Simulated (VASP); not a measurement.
Here is the system:

```xyz
3
Lattice="3.5545 0.0000 0.0000 -1.7773 3.0783 0.0000 0.0000 0.0000 21.4959" Properties=species:S:1:pos:R:3 pbc="T T T"
Mo     1.7773     1.0261    10.7480
Te     0.0000     2.0522     8.9384
Te     0.0000     2.0522    12.5575
```

The numbers are results of PBE GGA, VASP's PBE PAW potentials (set 64) (plane waves; VASP), not measurements. Run with 400 eV cut-off, Gaussian smearing of 0.050 eV, potentials Mo_sv Te.

The cell holds a wide vacuum, so values per volume refer to the whole cell. Unless said otherwise, spin-orbit coupling is left out, though it shifts the bands of the heavy elements here.

### Question
Estimate the band gap (along the path) with the smallest direct gap where there is one.

### Answer

* **band gap (along the path)**: 1.08 eV
* **smallest direct gap (along the path)**: 1.08 eV

Only differences to runs with the same potentials and settings are physical.

The cell is a sheet with vacuum, built from a generated structure.
